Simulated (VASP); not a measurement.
# BaSO4 (I4_1/a) in VASP: single point with PBEsol

Aim: the single point of BaSO4 with PBEsol.

Everything below comes from runs of VASP 6.6.1. Logs are shortened: lines on timing, memory, paths and dates and some standing lists are left out, and cuts for length are marked.

**1. The cell of the first run**

Symmetry: I4_1/a, No. 88, tetragonal system. Conventional cell: a = 5.106 Å, b = 5.106 Å, c = 13.047 Å, α = 90.00°, β = 90.00°, γ = 90.00°. Within 3.7 Å of Ba (site symmetry -4) lie 12 O at 2.77 to 3.09 Å and 4 S at 3.61 Å. Within 2.0 Å of S (site symmetry -4) lie 4 O at 1.49 Å. Within 2.0 Å of O (site symmetry 1) lie 1 S at 1.49 Å.

**2. Single point, PBEsol**

INCAR

```
SYSTEM = BaSO4
PREC = Accurate ; ENCUT = 520
EDIFF = 1E-6 ; ISMEAR = 0
SIGMA = 0.02 ; LREAL = .False.
LASPH = .True. ; NELM = 80
ALGO = Normal ; ISIF = 2
LWAVE = .False. ; LCHARG = .False.
GGA = PS ; NBANDS = 52
```

KPOINTS

```
regular mesh
0
Gamma
  6 6 6
  0 0 0
```

POSCAR

```
BaSO4
1.0
   -2.5530173037      2.5530173037      6.5232677955
    2.5530173037     -2.5530173037      6.5232677955
    2.5530173037      2.5530173037     -6.5232677955
Ba S O
2 2 8
Direct
    0.2500000000      0.7500000000      0.5000000000
    0.5000000000      0.5000000000      0.0000000000
    0.7500000000      0.2500000000      0.5000000000
    0.0000000000      0.0000000000      0.0000000000
    0.5736038790      0.3359681303      0.2816369751
    0.0859681303      0.3043311552      0.2623642512
    0.0543311552      0.2919669040      0.7183630249
    0.0419669040      0.8236038790      0.7376357488
    0.1763961210      0.9140318697      0.2183630249
    0.6640318697      0.9456688448      0.2376357488
    0.6956688448      0.9580330960      0.7816369751
    0.7080330960      0.4263961210      0.7623642512
```

Potentials or basis: VASP PAW PBE potentials, release 64 (Ba_sv, S, O).

Command:

```
cat potpaw_PBE.64/Ba_sv/POTCAR potpaw_PBE.64/S/POTCAR potpaw_PBE.64/O/POTCAR > POTCAR
mpirun -np 1 vasp_std > vasp.out
```

OUTCAR:

```text
SYSTEM = BaSO4
   PREC = Accurate
   ENCUT = 520
   EDIFF = 1E-6
   ISMEAR = 0
   LREAL = .False.
   LASPH = .True.
   NELM = 80
   ISIF = 2
   GGA = PS

 ion  position               nearest neighbor table
   1  0.250  0.750  0.500-   6 2.77  11 2.77   8 2.77   9 2.77   5 2.90  12 2.90   7 2.90  10 2.90
                            12 3.09   5 3.09   7 3.09  10 3.09   3 3.61   3 3.61   3 3.61   3 3.61
   2  0.500  0.500  0.000-  10 2.77   7 2.77  12 2.77   5 2.77   9 2.90   8 2.90  11 2.90   6 2.90
                             8 3.09   9 3.09  11 3.09   6 3.09   4 3.61   4 3.61   4 3.61   4 3.61
   3  0.750  0.250  0.500-  12 1.49   5 1.49   7 1.49  10 1.49   1 3.61   1 3.61   1 3.61   1 3.61

   4  0.000  0.000  0.000-   8 1.49   9 1.49  11 1.49   6 1.49   2 3.61   2 3.61   2 3.61   2 3.61

   5  0.574  0.336  0.282-   3 1.49   2 2.77   1 2.90   1 3.09
   6  0.086  0.304  0.262-   4 1.49   1 2.77   2 2.90   2 3.09
   7  0.054  0.292  0.718-   3 1.49   2 2.77   1 2.90   1 3.09
   8  0.042  0.824  0.738-   4 1.49   1 2.77   2 2.90   2 3.09
   9  0.176  0.914  0.218-   4 1.49   1 2.77   2 2.90   2 3.09
  10  0.664  0.946  0.238-   3 1.49   2 2.77   1 2.90   1 3.09
  11  0.696  0.958  0.782-   4 1.49   1 2.77   2 2.90   2 3.09
  12  0.708  0.426  0.762-   3 1.49   2 2.77   1 2.90   1 3.09

  LATTYP: Found a body centered tetragonal cell.
 ALAT       =     5.1060346074
 C/A-ratio  =     2.5551208705

  Lattice vectors:

 A1 = (  -2.5530173037,   2.5530173037,   6.5232677955)
 A2 = (   2.5530173037,  -2.5530173037,   6.5232677955)
 A3 = (   2.5530173037,   2.5530173037,  -6.5232677955)

Analysis of symmetry for initial positions (statically):
=====================================================================
 Subroutine PRICEL returns:
 Original cell was already a primitive cell.

 Routine SETGRP: Setting up the symmetry group for a
 body centered tetragonal supercell.

 Subroutine GETGRP returns: Found  8 space group operations
 (whereof  4 operations were pure point group operations)
 out of a pool of 16 trial point group operations.

The static configuration has the point symmetry S_4 .
 The point group associated with its full space group is C_4h.

Analysis of symmetry for dynamics (positions and initial velocities):
=====================================================================
 Subroutine PRICEL returns:
 Original cell was already a primitive cell.

 Routine SETGRP: Setting up the symmetry group for a
 body centered tetragonal supercell.

 Subroutine GETGRP returns: Found  8 space group operations
 (whereof  4 operations were pure point group operations)
 out of a pool of 16 trial point group operations.

The dynamic configuration has the point symmetry S_4 .
 The point group associated with its full space group is C_4h.

 Subroutine INISYM returns: Found  8 space group operations
 (whereof  4 operations are pure point group operations),
 and found     1 'primitive' translations

----------------------------------------------------------------------------------------

                                     Primitive cell

  volume of cell :     170.0720

  direct lattice vectors                    reciprocal lattice vectors
    -2.553017304  2.553017304  6.523267795     0.000000000  0.195846695  0.076648701
     2.553017304 -2.553017304  6.523267795     0.195846695  0.000000000  0.076648701
     2.553017304  2.553017304 -6.523267795     0.195846695  0.195846695  0.000000000

  length of vectors
     7.455790866  7.455790866  7.455790866     0.210311557  0.210311557  0.276969052

  position of ions in fractional coordinates (direct lattice)
     0.250000000  0.750000000  0.500000000
     0.500000000  0.500000000  0.000000000
     0.750000000  0.250000000  0.500000000
     0.000000000  0.000000000  0.000000000
     0.573603879  0.335968130  0.281636975
     0.085968130  0.304331155  0.262364251
     0.054331155  0.291966904  0.718363025
     0.041966904  0.823603879  0.737635749
     0.176396121  0.914031870  0.218363025
     0.664031870  0.945668845  0.237635749
     0.695668845  0.958033096  0.781636975
     0.708033096  0.426396121  0.762364251

  ion indices of the primitive-cell ions
   primitive index   ion index
                 1           1
                 2           2
                 3           3
                 4           4
                 5           5
                 6           6
                 7           7
                 8           8
                 9           9
                10          10
                11          11
                12          12

----------------------------------------------------------------------------------------

 KPOINTS: regular mesh

Automatic generation of k-mesh.
 Grid dimensions read from file:
 generate k-points for:    6    6    6

 Generating k-lattice:

  Cartesian coordinates                     Fractional coordinates (reciprocal lattice)
     0.000000000  0.032641116  0.012774783     0.166666667  0.000000000 -0.000000000
     0.032641116  0.000000000  0.012774783     0.000000000  0.166666667 -0.000000000
     0.032641116  0.032641116  0.000000000     0.000000000  0.000000000  0.166666667

  Length of vectors
     0.035051926  0.035051926  0.046161509

  Shift w.r.t. Gamma in fractional coordinates (k-lattice)
     0.000000000  0.000000000  0.000000000

 Subroutine IBZKPT returns following result:
 ===========================================

 Found     36 irreducible k-points:

 Following reciprocal coordinates:
            Coordinates               Weight
  0.000000  0.000000  0.000000      1.000000
  0.166667  0.000000 -0.000000      8.000000
  0.333333  0.000000 -0.000000      8.000000
  0.500000  0.000000 -0.000000      4.000000
  0.166667  0.166667  0.000000      8.000000
  0.333333  0.166667  0.000000      8.000000
[... 16 lines left out ...]
  0.333333 -0.333333  0.166667      4.000000
 -0.166667  0.333333  0.166667      8.000000
 [... further k-points ...]
   k-points           NKPTS =     36   k-points in BZ     NKDIM =     36   number of bands    NBANDS=     52
   number of dos      NEDOS =    301   number of ions     NIONS =     12
   total plane-waves  NPLWV = 175616
   dimension x,y,z NGX =    56 NGY =   56 NGZ =   56
   dimension x,y,z NGXF=   112 NGYF=  112 NGZF=  112
   ions per type =               2   2   8
   NGX,Y,Z   is equivalent  to a cutoff of  12.49, 12.49, 12.49 a.u.
   NGXF,Y,Z  is equivalent  to a cutoff of  24.97, 24.97, 24.97 a.u.
 SYSTEM =  BaSO4
   PREC   = accura    normal or accurate (medium, high low for compatibility)
   ISTART =      0    job   : 0-new  1-cont  2-samecut
   ICHARG =      2    charge: 1-file 2-atom 10-const
   ISPIN  =      1    spin polarized calculation?
   LNONCOLLINEAR =      F non collinear calculations
   LSORBIT =      F    spin-orbit coupling
   LASPH  =      T    aspherical Exc in radial PAW
   ENCUT  =  520.0 eV  38.22 Ry    6.18 a.u.  13.86 13.86 13.86*2*pi/ulx,y,z
   NELM   =     80;   NELMIN=  2; NELMDL= -5     # of ELM steps
   EDIFF  = 0.1E-05   stopping-criterion for ELM
   LREAL  =      F    real-space projection
   EDIFFG = 0.1E-04   stopping-criterion for IOM
   NSW    =      0    number of steps for IOM
   IBRION =     -1    ionic relax: 0-MD 1-quasi-New 2-CG
   NFREE  =      0    steps in history (QN), initial steepest desc. (CG)
   ISIF   =      2    stress and relaxation
   ISYM   =      2    0-nonsym 1-usesym 2-fastsym
   POTIM  = 0.5000    time-step for ionic-motion
   TEBEG  =    0.0;   TEEND  =   0.0 temperature during run
   PSTRESS=    0.0 pullay stress
   NELECT =      80.0000    total number of electrons
   NUPDOWN=      -1.0000    fix difference up-down
   EMIN   =  10.00;   EMAX   =-10.00  energy-range for DOS
   EFERMI =   0.00;   METHOD = LEGACY
   ISMEAR =     0;   SIGMA  =   0.02  broadening in eV -4-tet -1-fermi 0-gaus
   EFERMI_NEDOS =   21; number of points for ismear=-14 and -15
   IALGO  =     38    algorithm
   IMIX   =      4    mixing-type and parameters
     AMIX     =   0.40;   BMIX     =  1.00
     AMIX_MAG =   1.60;   BMIX_MAG =  1.00
  volume/ion in A,a.u.               =      14.17        95.64
  Fermi-wavevector in a.u.,A,eV,Ry     =   1.273192  2.405984 22.055289  1.621018
  Thomas-Fermi vector in A             =   2.406029
   LORBIT       =      0    0 simple, 1 ext, 2 COOP (PROOUT), +10 PAW based schemes
   GGA     = PS    functional components
   LHFCALC =     F    Hartree Fock is set to
   AEXX    =    0.0000 exact exchange contribution
   IVDW    =     0    specifies the selected vdW correction
   LEPSILON=     F    determine dielectric tensor
   LRPA    =     F    only Hartree local field effects (RPA)
 non-spin polarized calculation
 Gauss-broadening in eV      SIGMA  =   0.02
  energy-cutoff  :      520.00
  volume of cell :      170.07
 maximum number of plane-waves:      4612
   NGX = 27   NGY = 27   NGZ = 27

 number of electron      79.9999996 magnetization

 Free energy of the ion-electron system (eV)
  ---------------------------------------------------
  ext. energy  EPLUGINS =         0.00000000
  ---------------------------------------------------
  free energy    TOTEN  =       -82.11471504 eV

  energy without entropy =      -82.11471504  energy(sigma->0) =      -82.11471504

 E-fermi :   1.7057     XC(G=0): -10.0793

 val. band max:        1.6201755635   @ k =   0.0000   0.0000   0.0000
 cond. band min:       7.5233740275   @ k =   0.0000   0.0000   0.0000
 fundamental gap:      5.9031984641
 Fermi energy:         1.7057121203

 k-point     1 :       0.0000    0.0000    0.0000
  band No.  band energies     occupation
      1     -23.3911      2.00000
      2     -23.2429      2.00000
      3     -21.2583      2.00000
      4     -21.2222      2.00000
      5     -17.0645      2.00000
      6     -17.0645      2.00000
[... 44 lines left out ...]
     51      10.2504      0.00000
     52      10.4789      0.00000
[... 1263 lines left out ...]
     51      10.3161      0.00000
     52      10.6786      0.00000

 [... further k-points ...]

------------------------ aborting loop because EDIFF is reached ----------------------------------------

  FORCE on cell =-STRESS in cart. coord.  units (eV):
  Direction    XX          YY          ZZ          XY          YZ          ZX
  --------------------------------------------------------------------------------------
  -------------------------------------------------------------------------------------
  Total        0.0185053      0.0185053      0.1547458     -0.0000000     -0.0000000      0.0000000
  in kB        0.1743308      0.1743308      1.4577956     -0.0000001     -0.0000000      0.0000000
  external PRESSURE =       0.6021524 kB  Pullay stress =       0.0000000 kB

 VOLUME and BASIS-vectors are now :
 -----------------------------------------------------------------------------
  energy-cutoff  :      520.00
  volume of cell :      170.07
      direct lattice vectors                 reciprocal lattice vectors
    -2.553017304  2.553017304  6.523267795     0.000000000  0.195846695  0.076648701
     2.553017304 -2.553017304  6.523267795     0.195846695  0.000000000  0.076648701
     2.553017304  2.553017304 -6.523267795     0.195846695  0.195846695  0.000000000

 POSITION                                       TOTAL-FORCE (eV/Angst)
 -----------------------------------------------------------------------------------
      2.55302      0.00000      3.26163        -0.000000      0.000000      0.000000
      0.00000      0.00000      6.52327        -0.000000      0.000000      0.000000
      0.00000      2.55302      3.26163        -0.000000      0.000000      0.000000
      0.00000      0.00000      0.00000        -0.000000      0.000000      0.000000
      0.11234      1.32571      4.09619        -0.020020      0.131383     -0.091901
      1.22731      0.11234      0.83455        -0.131383     -0.020020     -0.091901
      2.44068      1.22731     -2.42708         0.020020     -0.131383     -0.091901
      3.87873     -0.11234      0.83455         0.131383      0.020020     -0.091901
      2.44068     -1.32571      5.68871         0.020020     -0.131383      0.091901
      1.32571     -0.11234      8.95035         0.131383      0.020020      0.091901
      2.66535      1.32571      5.68871        -0.020020      0.131383      0.091901
      1.22731      2.66535      2.42708        -0.131383     -0.020020      0.091901
 -----------------------------------------------------------------------------------
    total drift:                                0.000000      0.000000     -0.000000

  FREE ENERGIE OF THE ION-ELECTRON SYSTEM (eV)
  ---------------------------------------------------
  free  energy   TOTEN  =       -82.1147150377 eV

  energy  without entropy=      -82.1147150377  energy(sigma->0) =      -82.11471504
```

It took 4.1 min on 1 thread of Intel Xeon 6975P-C (Granite Rapids), shared host; peak memory 0.57 GiB.

What came out:

- Free energy: -82.1147 eV
- Pressure: 0.1 GPa
- Largest force: 0.162 eV/Å
- Band gap on the k mesh: 5.90 eV

Forces in eV/Å, atoms in the order of the input:
```
Ba   0.000  0.000  0.000
Ba   0.000  0.000  0.000
S    0.000  0.000  0.000
S    0.000  0.000  0.000
O   -0.020  0.131 -0.092
O   -0.131 -0.020 -0.092
O    0.020 -0.131 -0.092
O    0.131  0.020 -0.092
O    0.020 -0.131  0.092
O    0.131  0.020  0.092
O   -0.020  0.131  0.092
O   -0.131 -0.020  0.092
```

Stress tensor (GPa, compression positive):
```
0.02 0.00 0.00
0.00 0.02 0.00
0.00 0.00 0.15
```

Levels at points of the mesh, in eV from the valence-band top:
```csv
k point,band 36,band 37,band 38,band 39,band 40,band 41,band 42,band 43,band 44,band 45
"(0.00, 0.00, 0.00)",-0.38,-0.38,-0.26,-0.26,0.00,5.90,6.20,6.55,6.92,6.98
"(0.50, 0.00, 0.00)",-0.96,-0.66,-0.46,-0.14,-0.09,6.30,6.52,7.11,7.28,7.56
"(0.50, 0.50, 0.00)",-0.81,-0.69,-0.69,-0.51,-0.51,6.60,6.60,7.25,7.25,7.60
"(0.50, 0.50, 0.50)",-0.39,-0.37,-0.37,-0.17,-0.17,6.00,6.00,6.50,6.50,7.12
```

Caveat: the PAW data sets were made with another functional, which shifts forces and pressure a little; spin-orbit coupling is left out, which moves the levels of the heavy elements. A k mesh can miss the band edges.
